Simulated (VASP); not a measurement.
Input for VASP

INCAR:
```
! general
SYSTEM   =  SrSe
PREC     =  Accurate
ENCUT    =  520
LREAL    =  .FALSE.   ! projection in real space or not
LASPH    =  .TRUE.   ! aspherical one-centre terms

! electronic loop
EDIFF    =  1E-7   ! SCF stop (eV)
NELM     =  100   ! most electronic steps
ALGO     =  Normal
LMAXMIX  =  4   ! l cut-off of mixed one-centre charges
LMIXTAU  =  .TRUE.

! smearing
ISMEAR   =  0   ! Gaussian
SIGMA    =  0.05   ! width (eV)

! functional
METAGGA  =  R2SCAN

! ions
ISIF     =  2

! output
LWAVE    =  .FALSE.
LCHARG   =  .FALSE.
```

**KPOINTS**
```
Automatic mesh
0
Gamma
7 7 7
0 0 0
```

**POSCAR**
```
SrSe
1
    0.0000000000     3.1394899346     3.1394899346
    3.1394899346     0.0000000000     3.1394899346
    3.1394899346     3.1394899346     0.0000000000
Sr Se
1 1
Direct
  0.0000000000   0.0000000000   0.0000000000
  0.5000000000   0.5000000000   0.5000000000
```

POTCAR, in this order: Sr_sv Se (PBE.64 set). Program: vasp_std.

Task: Write an equivalent input for the unnamed code.

Result: One equivalent input (not run):
Unnamed-code input:
```yaml
crystal:
  lattice:
    - [0.0000000, 3.1394899, 3.1394899]
    - [3.1394899, 0.0000000, 3.1394899]
    - [3.1394899, 3.1394899, 0.0000000]
  atoms:
    - { symbol: Sr, position: [0.0000000, 0.0000000, 0.0000000] }
    - { symbol: Se, position: [0.5000000, 0.5000000, 0.5000000] }
kpoints:
  mp_grid: { grid: [7, 7, 7] }
hamiltonian:
  xc: r2scan
  pseudopotentials: { kind: paw }
scf:
  occupations: { method: gaussian, width: 0.05 }
  max_iter: 100
output: { forces: true, stress: true, eigenvalues: true }
```
The two are equivalent in intent, not identical: each code has its own PAW files, so the cut-off isn't converted (ENCUT is set for VASP's; basis.ecutwfc is left out, and the unnamed code then takes the one that its files recommend); the unnamed code stops its SCF on the density residual and VASP on the energy change (EDIFF).

The compound is SrSe in the rock salt structure. It was relaxed first.
